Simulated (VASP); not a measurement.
```xyz
3
Lattice="2.1428 -3.7115 0.0000 2.1428 3.7115 0.0000 0.0000 0.0000 7.0641" Properties=species:S:1:pos:R:3 pbc="T T T"
Cd     0.0000     0.0000     0.0000
I      2.1428     1.2372     1.7161
I      2.1428    -1.2372     5.3480
```

Computed with r2SCAN meta-GGA, VASP's PBE PAW potentials (set 64) (plane waves; VASP). Numerical set-up: 400 eV cut-off, 6×6×3 Γ-centred mesh, Gaussian smearing of 0.050 eV, potentials Cd I.

Problem. What does the run give for the energy per atom (σ→0)?

Solution. 
```
Quantity                         Value
---------------------  ---------------
energy per atom (σ→0)  -23.788 eV/atom
```

The compound is CdI2 in the 1T layered structure. It was relaxed first, which changed the volume by +5 %. The start is the result of an earlier pass.
